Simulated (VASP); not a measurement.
# CaMgNCl (R3m) in VASP: single point with PBE

Aim: the single point of CaMgNCl with PBE.

Everything below comes from runs of VASP 6.6.1. Logs are shortened: lines on timing, memory, paths and dates and some standing lists are left out, and cuts for length are marked.

### 1 The cell of the first run

It takes space group R3m (No. 160, trigonal). The conventional cell has a = 3.495 Å, b = 3.495 Å, c = 19.044 Å, α = 90.00°, β = 90.00°, γ = 120.00°. Ca (site symmetry 3m) has 3 N at 2.40 Å and 3 Cl at 2.89 Å and 3 Mg at 3.00 Å within 3.2 Å. Mg (site symmetry 3m) has 3 N at 2.22 Å and 3 Cl at 2.88 Å within 2.9 Å. Within 2.9 Å of N (site symmetry 3m) lie 3 Mg at 2.22 Å and 3 Ca at 2.40 Å. Cl (site symmetry 3m) has 3 Mg at 2.88 Å and 3 Ca at 2.89 Å and 6 Cl at 3.50 Å and 3 N at 3.61 Å within 3.8 Å.

### 2 Single point, PBE

File INCAR:

```
SYSTEM = CaMgNCl
  ALGO = Normal
  EDIFF = 1E-7
  ENCUT = 520
  GGA = PE
  ISIF = 2
  ISMEAR = 0
  LASPH = .TRUE.
  LCHARG = .TRUE.
  LELF = .TRUE.
  LREAL = .FALSE.
  LVHAR = .TRUE.
  LWAVE = .FALSE.
  NBANDS = 20
  NELM = 60
  PREC = Accurate
  SIGMA = 0.01
```

File KPOINTS:

```
k-points
0
G
  8 8 8
  0 0 0
```

File POSCAR:

```
CaMgNCl
1.0
    3.4952245570      0.0000000000      0.0000000000
    1.7476122780      3.0269532580      0.0000000000
    1.7476122780     -1.0089844190      6.3479705290
Ca Mg N Cl
1 1 1 1
Direct
    0.5451451428      0.2274274286      0.6822822858
    0.4455195168      0.7772402416      0.3317207248
    0.0143596568      0.4928201716      0.4784605148
    0.9949756838      0.0025121581      0.0075364743
```

Potentials or basis: VASP PAW PBE potentials, release 64 (Ca_sv, Mg, N, Cl).

Command:

```console
> cat potpaw_PBE.64/Ca_sv/POTCAR potpaw_PBE.64/Mg/POTCAR potpaw_PBE.64/N/POTCAR potpaw_PBE.64/Cl/POTCAR > POTCAR
> mpirun -np 1 vasp_std > vasp.out
```

OUTCAR:

```text
SYSTEM = CaMgNCl
   EDIFF = 1E-7
   ENCUT = 520
   GGA = PE
   ISIF = 2
   ISMEAR = 0
   LASPH = .TRUE.
   LREAL = .FALSE.
   NELM = 60
   PREC = Accurate

 ion  position               nearest neighbor table
   1  0.545  0.227  0.682-   3 2.40   3 2.40   3 2.40   4 2.89   4 2.89   4 2.89   2 3.00   2 3.00
                             2 3.00
   2  0.446  0.777  0.332-   3 2.22   3 2.22   3 2.22   4 2.88   4 2.88   4 2.88   1 3.00   1 3.00
                             1 3.00
   3  0.014  0.493  0.478-   2 2.22   2 2.22   2 2.22   1 2.40   1 2.40   1 2.40
   4  0.995  0.003  0.008-   2 2.88   2 2.88   2 2.88   1 2.89   1 2.89   1 2.89

  LATTYP: Found a trigonal (rhomboedric) cell.
 ALAT       =     6.6610005309
 COS(alpha) =     0.8623293910

  Lattice vectors:

 A1 = (  -0.0000000010,   2.0179688390,   6.3479705290)
 A2 = (  -1.7476122790,  -1.0089844190,   6.3479705290)
 A3 = (   1.7476122780,  -1.0089844190,   6.3479705290)

Analysis of symmetry for initial positions (statically):
=====================================================================
 Subroutine PRICEL returns:
 Original cell was already a primitive cell.

 Routine SETGRP: Setting up the symmetry group for a
 trigonal (rhombohedral) supercell.

 Subroutine GETGRP returns: Found  6 space group operations
 (whereof  6 operations were pure point group operations)
 out of a pool of 12 trial point group operations.

The static configuration has the point symmetry C_3v.

Analysis of symmetry for dynamics (positions and initial velocities):
=====================================================================
 Subroutine PRICEL returns:
 Original cell was already a primitive cell.

 Routine SETGRP: Setting up the symmetry group for a
 trigonal (rhombohedral) supercell.

 Subroutine GETGRP returns: Found  6 space group operations
 (whereof  6 operations were pure point group operations)
 out of a pool of 12 trial point group operations.

The dynamic configuration has the point symmetry C_3v.

 Subroutine INISYM returns: Found  6 space group operations
 (whereof  6 operations are pure point group operations),
 and found     1 'primitive' translations

----------------------------------------------------------------------------------------

                                     Primitive cell

  volume of cell :      67.1608

  direct lattice vectors                    reciprocal lattice vectors
     3.495224557  0.000000000  0.000000000     0.286104650 -0.165182597 -0.105020441
     1.747612278  3.026953258  0.000000000     0.000000000  0.330365194  0.052510221
     1.747612278 -1.008984419  6.347970529     0.000000000  0.000000000  0.157530662

  length of vectors
     3.495224557  3.495224556  6.661000531     0.346656104  0.334512309  0.157530662

  position of ions in fractional coordinates (direct lattice)
     0.545145143  0.227427429  0.682282286
     0.445519517  0.777240242  0.331720725
     0.014359657  0.492820172  0.478460515
     0.994975684  0.002512158  0.007536474

  ion indices of the primitive-cell ions
   primitive index   ion index
                 1           1
                 2           2
                 3           3
                 4           4

----------------------------------------------------------------------------------------

 KPOINTS: k-points

Automatic generation of k-mesh.
 Grid dimensions read from file:
 generate k-points for:    8    8    8

 Generating k-lattice:

  Cartesian coordinates                     Fractional coordinates (reciprocal lattice)
     0.035763081 -0.020647825 -0.013127555     0.125000000  0.000000000  0.000000000
     0.000000000  0.041295649  0.006563778     0.000000000  0.125000000  0.000000000
     0.000000000  0.000000000  0.019691333     0.000000000  0.000000000  0.125000000

  Length of vectors
     0.043332013  0.041814039  0.019691333

  Shift w.r.t. Gamma in fractional coordinates (k-lattice)
     0.000000000  0.000000000  0.000000000

 Subroutine IBZKPT returns following result:
 ===========================================

 Found     65 irreducible k-points:

 Following reciprocal coordinates:
            Coordinates               Weight
  0.000000  0.000000  0.000000      1.000000
  0.125000  0.000000 -0.000000      6.000000
  0.250000  0.000000 -0.000000      6.000000
  0.375000  0.000000 -0.000000      6.000000
  0.500000  0.000000 -0.000000      3.000000
  0.000000  0.125000 -0.000000      6.000000
[... 16 lines left out ...]
  0.250000  0.000000  0.125000      6.000000
  0.375000  0.000000  0.125000      6.000000
 [... further k-points ...]
   k-points           NKPTS =     65   k-points in BZ     NKDIM =     65   number of bands    NBANDS=     20
   number of dos      NEDOS =    301   number of ions     NIONS =      4
   total plane-waves  NPLWV =  39200
   dimension x,y,z NGX =    28 NGY =   28 NGZ =   50
   dimension x,y,z NGXF=    56 NGYF=   56 NGZF=  100
   ions per type =               1   1   1   1
   NGX,Y,Z   is equivalent  to a cutoff of  13.32, 13.32, 12.48 a.u.
   NGXF,Y,Z  is equivalent  to a cutoff of  26.64, 26.64, 24.96 a.u.
 SYSTEM =  CaMgNCl
   PREC   = accura    normal or accurate (medium, high low for compatibility)
   ISTART =      0    job   : 0-new  1-cont  2-samecut
   ICHARG =      2    charge: 1-file 2-atom 10-const
   ISPIN  =      1    spin polarized calculation?
   LNONCOLLINEAR =      F non collinear calculations
   LSORBIT =      F    spin-orbit coupling
   LASPH  =      T    aspherical Exc in radial PAW
   ENCUT  =  520.0 eV  38.22 Ry    6.18 a.u.   6.50  6.50 12.39*2*pi/ulx,y,z
   NELM   =     60;   NELMIN=  2; NELMDL= -5     # of ELM steps
   EDIFF  = 0.1E-06   stopping-criterion for ELM
   LREAL  =      F    real-space projection
   EDIFFG = 0.1E-05   stopping-criterion for IOM
   NSW    =      0    number of steps for IOM
   IBRION =     -1    ionic relax: 0-MD 1-quasi-New 2-CG
   NFREE  =      0    steps in history (QN), initial steepest desc. (CG)
   ISIF   =      2    stress and relaxation
   ISYM   =      2    0-nonsym 1-usesym 2-fastsym
   POTIM  = 0.5000    time-step for ionic-motion
   TEBEG  =    0.0;   TEEND  =   0.0 temperature during run
   PSTRESS=    0.0 pullay stress
   NELECT =      24.0000    total number of electrons
   NUPDOWN=      -1.0000    fix difference up-down
   EMIN   =  10.00;   EMAX   =-10.00  energy-range for DOS
   EFERMI =   0.00;   METHOD = LEGACY
   ISMEAR =     0;   SIGMA  =   0.01  broadening in eV -4-tet -1-fermi 0-gaus
   EFERMI_NEDOS =   21; number of points for ismear=-14 and -15
   IALGO  =     38    algorithm
   IMIX   =      4    mixing-type and parameters
     AMIX     =   0.40;   BMIX     =  1.00
     AMIX_MAG =   1.60;   BMIX_MAG =  1.00
  volume/ion in A,a.u.               =      16.79       113.31
  Fermi-wavevector in a.u.,A,eV,Ry     =   1.161734  2.195359 18.362773  1.349626
  Thomas-Fermi vector in A             =   2.298303
   LORBIT       =      0    0 simple, 1 ext, 2 COOP (PROOUT), +10 PAW based schemes
   GGA     = PE    functional components
   LHFCALC =     F    Hartree Fock is set to
   AEXX    =    0.0000 exact exchange contribution
   IVDW    =     0    specifies the selected vdW correction
   LEPSILON=     F    determine dielectric tensor
   LRPA    =     F    only Hartree local field effects (RPA)
 non-spin polarized calculation
 Gauss-broadening in eV      SIGMA  =   0.01
  energy-cutoff  :      520.00
  volume of cell :       67.16
 maximum number of plane-waves:      1836
 NGX is ok and might be reduce to    28
   NGX = 13   NGY = 13   NGZ = 25

 number of electron      24.0000001 magnetization

 Free energy of the ion-electron system (eV)
  ---------------------------------------------------
  ext. energy  EPLUGINS =         0.00000000
  ---------------------------------------------------
  free energy    TOTEN  =       -18.94948938 eV

  energy without entropy =      -18.94948938  energy(sigma->0) =      -18.94948938

 E-fermi :   3.4464     XC(G=0):  -9.7329

 val. band max:        3.3977947296   @ k =   0.0000   0.0000   0.0000
 cond. band min:       5.9533264740   @ k =   0.0000   0.0000   0.0000
 fundamental gap:      2.5555317444
 Fermi energy:         3.4464196271

 k-point     1 :       0.0000    0.0000    0.0000
  band No.  band energies     occupation
      1     -35.4784      2.00000
      2     -16.7191      2.00000
      3     -16.3833      2.00000
      4     -16.3833      2.00000
      5     -12.4881      2.00000
      6      -8.1223      2.00000
[... 12 lines left out ...]
     19      10.3189      0.00000
     20      11.8621      0.00000

 k-point     2 :       0.1250    0.0000   -0.0000
  band No.  band energies     occupation
      1     -35.4716      2.00000
      2     -16.6982      2.00000
      3     -16.4542      2.00000
      4     -16.3967      2.00000
      5     -12.4100      2.00000
      6      -8.0622      2.00000
[... 12 lines left out ...]
     19      10.7584      0.00000
     20      11.3687      0.00000

 k-point     3 :       0.2500    0.0000   -0.0000
  band No.  band energies     occupation
      1     -35.4550      2.00000
      2     -16.6569      2.00000
      3     -16.6089      2.00000
      4     -16.4289      2.00000
      5     -12.2208      2.00000
      6      -7.9048      2.00000
[... 12 lines left out ...]
     19      10.8106      0.00000
     20      11.3484      0.00000

 k-point     4 :       0.3750    0.0000   -0.0000
  band No.  band energies     occupation
      1     -35.4384      2.00000
      2     -16.7812      2.00000
      3     -16.5886      2.00000
      4     -16.4609      2.00000
      5     -12.0290      2.00000
      6      -7.7244      2.00000
[... 429 lines left out ...]
 k-point    23 :       0.2500    0.0000    0.1250
  band No.  band energies     occupation
      1     -35.4550      2.00000
      2     -16.6560      2.00000
      3     -16.6090      2.00000
      4     -16.4289      2.00000
      5     -12.2252      2.00000
      6      -7.8966      2.00000
[... 12 lines left out ...]
     19      10.7213      0.00000
     20      11.1721      0.00000

 k-point    24 :       0.3750    0.0000    0.1250
  band No.  band energies     occupation
      1     -35.4384      2.00000
      2     -16.7812      2.00000
      3     -16.5879      2.00000
      4     -16.4609      2.00000
      5     -12.0314      2.00000
      6      -7.7236      2.00000
[... 12 lines left out ...]
     19      10.9867      0.00000
     20      11.5402      0.00000

 [... further k-points ...]
[... 5 lines left out ...]
  --------------------------------------------------------------------------------------
  -------------------------------------------------------------------------------------
  Total        0.0167314      0.0167314      0.0118848     -0.0000000      0.0000000     -0.0000000
  in kB        0.3991417      0.3991417      0.2835216     -0.0000000      0.0000000     -0.0000000
  external PRESSURE =       0.3606017 kB  Pullay stress =       0.0000000 kB

 VOLUME and BASIS-vectors are now :
 -----------------------------------------------------------------------------
  energy-cutoff  :      520.00
  volume of cell :       67.16
      direct lattice vectors                 reciprocal lattice vectors
     3.495224557  0.000000000  0.000000000     0.286104650 -0.165182597 -0.105020441
     1.747612278  3.026953258  0.000000000     0.000000000  0.330365194  0.052510221
     1.747612278 -1.008984419  6.347970529     0.000000000  0.000000000  0.157530662

 POSITION                                       TOTAL-FORCE (eV/Angst)
 -----------------------------------------------------------------------------------
      3.49522      0.00000      4.33111        -0.000000      0.000000      0.004515
      3.49522      2.01797      2.10575        -0.000000      0.000000      0.020905
      1.74761      1.00898      3.03725         0.000000     -0.000000     -0.054963
      3.49522      0.00000      0.04784        -0.000000      0.000000      0.029543
 -----------------------------------------------------------------------------------
    total drift:                                0.000004     -0.000002      0.000557

  FREE ENERGIE OF THE ION-ELECTRON SYSTEM (eV)
  ---------------------------------------------------
  free  energy   TOTEN  =       -18.9494893757 eV

  energy  without entropy=      -18.9494893757  energy(sigma->0) =      -18.94948938
```

It took 1.8 min on 1 thread of Intel Xeon 6975P-C (Granite Rapids), shared host; peak memory 0.25 GiB.

Results:

* Free energy: -18.9495 eV
* Pressure: 0.0 GPa
* Largest force: 0.055 eV/Å
* Band gap on the k mesh: 2.56 eV, direct

Forces on the atoms (eV/Å):
```
Ca   0.000  0.000  0.005
Mg   0.000  0.000  0.021
N    0.000  0.000 -0.055
Cl   0.000  0.000  0.030
```

Levels at points of the mesh, in eV from the valence-band top:
```tsv
k point	band 9	band 10	band 11	band 12	band 13	band 14	band 15	band 16
(0.00, 0.00, 0.00)	-2.55	-0.77	0.00	0.00	2.56	4.96	5.48	5.48
(0.50, 0.00, 0.00)	-3.12	-2.09	-0.48	-0.38	3.07	4.40	4.73	7.02
(0.00, 0.50, 0.00)	-3.15	-2.47	-0.61	-0.32	3.60	5.06	5.35	6.40
(0.00, 0.00, 0.50)	-2.53	-1.77	-0.05	-0.05	4.10	4.83	5.33	5.55
```
